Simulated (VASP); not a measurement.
# MoSeS in VASP: single point with PBEsol+D4

Aim: the single point of MoSeS with PBEsol+D4.

Everything below comes from runs of VASP 6.6.1. Logs are shortened: lines on timing, memory, paths and dates and some standing lists are left out, and cuts for length are marked.

### Step 1. The cell of the first run

The cell holds a sheet with vacuum, 3 atoms: a = 3.185 Å, b = 3.185 Å, c = 30.200 Å, α = 90.00°, β = 90.00°, γ = 120.00°.

### Step 2. Single point, PBEsol+D4

File INCAR:

```
  ALGO = Normal
  DIPOL = 0.5 0.5 0.284
  EDIFF = 1E-6
  ENCUT = 400
  GGA = PS
  GGA_COMPAT = F
  IDIPOL = 3
  ISIF = 2
  ISMEAR = 0
  IVDW = 13
  LASPH = T
  LCHARG = T
  LDIPOL = T
  LELF = T
  LREAL = F
  LVACPOTAV = T
  LVHAR = T
  LWAVE = F
  NBANDS = 20
  NELM = 120
  NELMDL = -8
  PREC = Accurate
  SIGMA = 0.03
```

File KPOINTS:

```
k-points
0
Gamma
  12 12 1
```

File POSCAR:

```
MoSeS
1.0
    3.1854264118      0.0000000000      0.0000000000
   -1.5927132059      2.7586601945      0.0000000000
    0.0000000000      0.0000000000     30.1999999990
S Mo Se
1 1 1
Direct
    0.6666666667      0.3333333333      0.2314825478
    0.3333333333      0.6666666667      0.2820827010
    0.6666666667      0.3333333333      0.3384215062
```

Potentials or basis: VASP PAW PBE potentials, release 64 (S, Mo_sv, Se).

Run with:

```console
$ cat potpaw_PBE.64/S/POTCAR potpaw_PBE.64/Mo_sv/POTCAR potpaw_PBE.64/Se/POTCAR > POTCAR
$ mpirun -np 1 vasp_std > vasp.out
```

OUTCAR:

```text
EDIFF = 1E-6
   ENCUT = 400
   GGA = PS
   ISIF = 2
   ISMEAR = 0
   IVDW = 13
   LASPH = T
   LREAL = F
   NELM = 120
   NELMDL = -8
   PREC = Accurate

 ion  position               nearest neighbor table
   1  0.667  0.333  0.231-   2 2.39   2 2.39   2 2.39
   2  0.333  0.667  0.282-   1 2.39   1 2.39   1 2.39   3 2.51   3 2.51   3 2.51
   3  0.667  0.333  0.338-   2 2.51   2 2.51   2 2.51

  LATTYP: Found a hexagonal cell.
 ALAT       =     3.1854264118
 C/A-ratio  =     9.4806773395

  Lattice vectors:

 A1 = (   3.1854264118,   0.0000000000,   0.0000000000)
 A2 = (  -1.5927132059,   2.7586601945,   0.0000000000)
 A3 = (   0.0000000000,   0.0000000000,  30.1999999990)

Analysis of symmetry for initial positions (statically):
=====================================================================
 Subroutine PRICEL returns:
 Original cell was already a primitive cell.

 Routine SETGRP: Setting up the symmetry group for a
 hexagonal supercell.

 Subroutine GETGRP returns: Found  6 space group operations
 (whereof  6 operations were pure point group operations)
 out of a pool of 24 trial point group operations.

The static configuration has the point symmetry C_3v.

Analysis of symmetry for dynamics (positions and initial velocities):
=====================================================================
 Subroutine PRICEL returns:
 Original cell was already a primitive cell.

 Routine SETGRP: Setting up the symmetry group for a
 hexagonal supercell.

 Subroutine GETGRP returns: Found  6 space group operations
 (whereof  6 operations were pure point group operations)
 out of a pool of 24 trial point group operations.

The dynamic configuration has the point symmetry C_3v.

 Subroutine INISYM returns: Found  6 space group operations
 (whereof  6 operations are pure point group operations),
 and found     1 'primitive' translations

----------------------------------------------------------------------------------------

                                     Primitive cell

  volume of cell :     265.3828

  direct lattice vectors                    reciprocal lattice vectors
     3.185426412  0.000000000  0.000000000     0.313929713  0.181247404  0.000000000
    -1.592713206  2.758660194  0.000000000     0.000000000  0.362494809  0.000000000
     0.000000000  0.000000000 30.199999999     0.000000000  0.000000000  0.033112583

  length of vectors
     3.185426412  3.185426412 30.199999999     0.362494809  0.362494809  0.033112583

  position of ions in fractional coordinates (direct lattice)
     0.666666667  0.333333333  0.231482548
     0.333333333  0.666666667  0.282082701
     0.666666667  0.333333333  0.338421506

  ion indices of the primitive-cell ions
   primitive index   ion index
                 1           1
                 2           2
                 3           3

----------------------------------------------------------------------------------------

 KPOINTS: k-points

Automatic generation of k-mesh.
 Grid dimensions read from file:
 generate k-points for:   12   12    1

 Generating k-lattice:

  Cartesian coordinates                     Fractional coordinates (reciprocal lattice)
     0.026160809  0.015103950  0.000000000     0.083333333 -0.000000000  0.000000000
     0.000000000  0.030207901  0.000000000     0.000000000  0.083333333  0.000000000
     0.000000000  0.000000000  0.033112583     0.000000000  0.000000000  1.000000000

  Length of vectors
     0.030207901  0.030207901  0.033112583

  Shift w.r.t. Gamma in fractional coordinates (k-lattice)
     0.000000000  0.000000000  0.000000000

 Subroutine IBZKPT returns following result:
 ===========================================

 Found     19 irreducible k-points:

 Following reciprocal coordinates:
            Coordinates               Weight
  0.000000  0.000000  0.000000      1.000000
  0.083333 -0.000000  0.000000      6.000000
  0.166667 -0.000000  0.000000      6.000000
  0.250000 -0.000000  0.000000      6.000000
  0.333333 -0.000000  0.000000      6.000000
  0.416667 -0.000000  0.000000      6.000000
[... 11 lines left out ...]
  0.333333  0.250000  0.000000     12.000000
  0.333333  0.333333  0.000000      2.000000
   k-points           NKPTS =     19   k-points in BZ     NKDIM =     19   number of bands    NBANDS=     20
   number of dos      NEDOS =    301   number of ions     NIONS =      3
   total plane-waves  NPLWV = 115200
   dimension x,y,z NGX =    24 NGY =   24 NGZ =  200
   dimension x,y,z NGXF=    48 NGYF=   48 NGZF=  400
   ions per type =               1   1   1
   NGX,Y,Z   is equivalent  to a cutoff of  12.53, 12.53, 11.01 a.u.
   NGXF,Y,Z  is equivalent  to a cutoff of  25.05, 25.05, 22.02 a.u.
 SYSTEM =  unknown system
   PREC   = accura    normal or accurate (medium, high low for compatibility)
   ISTART =      0    job   : 0-new  1-cont  2-samecut
   ICHARG =      2    charge: 1-file 2-atom 10-const
   ISPIN  =      1    spin polarized calculation?
   LNONCOLLINEAR =      F non collinear calculations
   LSORBIT =      F    spin-orbit coupling
   LASPH  =      T    aspherical Exc in radial PAW
   ENCUT  =  400.0 eV  29.40 Ry    5.42 a.u.   5.19  5.19 49.25*2*pi/ulx,y,z
   NELM   =    120;   NELMIN=  2; NELMDL= -8     # of ELM steps
   EDIFF  = 0.1E-05   stopping-criterion for ELM
   LREAL  =      F    real-space projection
   EDIFFG = 0.1E-04   stopping-criterion for IOM
   NSW    =      0    number of steps for IOM
   IBRION =     -1    ionic relax: 0-MD 1-quasi-New 2-CG
   NFREE  =      0    steps in history (QN), initial steepest desc. (CG)
   ISIF   =      2    stress and relaxation
   ISYM   =      2    0-nonsym 1-usesym 2-fastsym
   POTIM  = 0.5000    time-step for ionic-motion
   TEBEG  =    0.0;   TEEND  =   0.0 temperature during run
   PSTRESS=    0.0 pullay stress
   NELECT =      26.0000    total number of electrons
   NUPDOWN=      -1.0000    fix difference up-down
   EMIN   =  10.00;   EMAX   =-10.00  energy-range for DOS
   EFERMI =   0.00;   METHOD = LEGACY
   ISMEAR =     0;   SIGMA  =   0.03  broadening in eV -4-tet -1-fermi 0-gaus
   EFERMI_NEDOS =   21; number of points for ismear=-14 and -15
   IALGO  =     38    algorithm
   IMIX   =      4    mixing-type and parameters
     AMIX     =   0.40;   BMIX     =  1.00
     AMIX_MAG =   1.60;   BMIX_MAG =  1.00
  volume/ion in A,a.u.               =      88.46       596.96
  Fermi-wavevector in a.u.,A,eV,Ry     =   0.754701  1.426178  7.749523  0.569574
  Thomas-Fermi vector in A             =   1.852428
   LORBIT       =      0    0 simple, 1 ext, 2 COOP (PROOUT), +10 PAW based schemes
   GGA     = PS    functional components
   LHFCALC =     F    Hartree Fock is set to
   AEXX    =    0.0000 exact exchange contribution
   IVDW    =    13    specifies the selected vdW correction
   LEPSILON=     F    determine dielectric tensor
   LRPA    =     F    only Hartree local field effects (RPA)
 non-spin polarized calculation
 Gauss-broadening in eV      SIGMA  =   0.03
  energy-cutoff  :      400.00
  volume of cell :      265.38
 maximum number of plane-waves:      4859
 NGX is ok and might be reduce to    24
   NGX = 11   NGY = 11   NGZ = 99

 number of electron      26.0000000 magnetization

 dipolmoment           0.000000      0.000000     -0.034368 electrons x Angstroem

 Free energy of the ion-electron system (eV)
  ---------------------------------------------------
  ext. energy  EPLUGINS =         0.00000000
  ---------------------------------------------------
  free energy    TOTEN  =       -22.47686252 eV

  energy without entropy =      -22.47686252  energy(sigma->0) =      -22.47686252

 E-fermi :  -2.9074     XC(G=0):  -2.6536

 val. band max:       -3.0853100057   @ k =   0.3333   0.3333   0.0000
 cond. band min:      -1.3506294796   @ k =   0.1667   0.1667   0.0000
 fundamental gap:      1.7346805260
 Fermi energy:        -2.9074416705

 k-point     1 :       0.0000    0.0000    0.0000
  band No.  band energies     occupation
      1     -63.7282      2.00000
      2     -37.9600      2.00000
      3     -37.6966      2.00000
      4     -37.6966      2.00000
      5     -17.5186      2.00000
      6     -16.1415      2.00000
[... 12 lines left out ...]
     19       2.4117      0.00000
     20       2.5659      0.00000

 k-point     2 :       0.0833   -0.0000    0.0000
  band No.  band energies     occupation
      1     -63.7256      2.00000
      2     -37.9548      2.00000
      3     -37.7224      2.00000
      4     -37.7024      2.00000
      5     -17.4118      2.00000
      6     -16.0884      2.00000
[... 12 lines left out ...]
     19       2.5616      0.00000
     20       2.7225      0.00000

 k-point     3 :       0.1667   -0.0000    0.0000
  band No.  band energies     occupation
      1     -63.7187      2.00000
      2     -37.9405      2.00000
      3     -37.7925      2.00000
      4     -37.7184      2.00000
      5     -17.1060      2.00000
      6     -15.9372      2.00000
[... 12 lines left out ...]
     19       2.9759      0.00000
     20       3.1265      0.00000

 k-point     4 :       0.2500   -0.0000    0.0000
  band No.  band energies     occupation
      1     -63.7092      2.00000
      2     -37.9209      2.00000
      3     -37.8871      2.00000
      4     -37.7402      2.00000
      5     -16.6468      2.00000
      6     -15.7134      2.00000
[... 314 lines left out ...]
 k-point    18 :       0.3333    0.2500    0.0000
  band No.  band energies     occupation
      1     -63.6867      2.00000
      2     -38.0076      2.00000
      3     -37.8923      2.00000
      4     -37.8742      2.00000
      5     -15.2910      2.00000
      6     -15.0217      2.00000
[... 12 lines left out ...]
     19       4.8929      0.00000
     20       5.9990      0.00000

 k-point    19 :       0.3333    0.3333    0.0000
  band No.  band energies     occupation
      1     -63.6855      2.00000
      2     -37.9794      2.00000
      3     -37.9359      2.00000
      4     -37.8715      2.00000
      5     -15.2067      2.00000
      6     -14.9657      2.00000
[... 12 lines left out ...]
     19       4.0986      0.00000
     20       6.3754      0.00000

------------------------ aborting loop because EDIFF is reached ----------------------------------------

  DFT-D4 for vdW energy calculation

  Edisp (eV):   -0.54112

  FORCE on cell =-STRESS in cart. coord.  units (eV):
  Direction    XX          YY          ZZ          XY          YZ          ZX
  --------------------------------------------------------------------------------------
  -------------------------------------------------------------------------------------
  Total      -0.04077    -0.04077    -0.02730    -0.00000    -0.00000     0.00000
  in kB      -0.24613    -0.24613    -0.16483    -0.00000    -0.00000     0.00000
  external pressure =       -0.22 kB  Pullay stress =        0.00 kB

 VOLUME and BASIS-vectors are now :
 -----------------------------------------------------------------------------
  energy-cutoff  :      400.00
  volume of cell :      265.38
      direct lattice vectors                 reciprocal lattice vectors
     3.185426412  0.000000000  0.000000000     0.313929713  0.181247404  0.000000000
    -1.592713206  2.758660194  0.000000000     0.000000000  0.362494809  0.000000000
     0.000000000  0.000000000 30.199999999     0.000000000  0.000000000  0.033112583

 POSITION                                       TOTAL-FORCE (eV/Angst)
 -----------------------------------------------------------------------------------
      1.59271      0.91955      6.99077        -0.000000     -0.000000     -0.001325
     -0.00000      1.83911      8.51890         0.000000      0.000000     -0.043521
      1.59271      0.91955     10.22033        -0.000000     -0.000000      0.044845
 -----------------------------------------------------------------------------------
    total drift:                                0.000000     -0.000000      0.000375

  FREE ENERGIE OF THE ION-ELECTRON SYSTEM (eV)
  ---------------------------------------------------
  free  energy   TOTEN  =       -23.0179801788 eV

  energy  without entropy=      -23.0179801788  energy(sigma->0) =      -23.01798018

 vacuum level on the upper side and lower side of the slab         2.210         2.918
```

It took 4.1 min on 1 thread of Intel Xeon (Emerald Rapids), shared host; peak memory 0.34 GiB.

Results:

| Quantity | Value |
| --- | --- |
| Free energy | -23.0180 eV |
| Largest force | 0.045 eV/Å |
| Band gap on the k mesh | 1.73 eV (least direct gap 1.76 eV) |
| Dispersion energy per atom | -0.180 eV |

Forces on the atoms (eV/Å):
```
S    0.000  0.000 -0.001
Mo   0.000  0.000 -0.044
Se   0.000  0.000  0.045
```

Caveat: the PAW data sets were made with another functional, which shifts forces and pressure a little.
